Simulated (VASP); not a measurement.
Data:

```yaml
crystal:
  lattice:
    - [0.00000, 3.23826, 3.23826]
    - [3.23826, 0.00000, 3.23826]
    - [3.23826, 3.23826, 0.00000]
  atoms:
    - { symbol: Sn, position: [0.00000, 0.00000, 0.00000] }
    - { symbol: Sn, position: [0.25000, 0.25000, 0.25000] }
```

The numbers are results of LDA (Ceperley-Alder, Perdew-Zunger), VASP's LDA PAW potentials (set 64) (plane waves; VASP), not measurements. Settings: 400 eV cut-off, 9×9×9 Γ-centred mesh, first-order Methfessel-Paxton smearing of 0.10 eV, potentials Sn_d.

Unless said otherwise, spin-orbit coupling is left out, though it shifts the bands of the heavy elements here.

Predict the energy per atom (σ→0), band gap (on the k-mesh) with the smallest direct gap where there is one.

- band gap (on the k-mesh) = none (metal, semimetal or under 0.01 eV)
- energy per atom (σ→0) = -4.469 eV/atom

Total energies compare only between runs with the same potentials, cut-off and functional.

The compound is Sn in the diamond structure, grey tin, stable below 13 °C. It was relaxed first. The start is the result of an earlier pass.
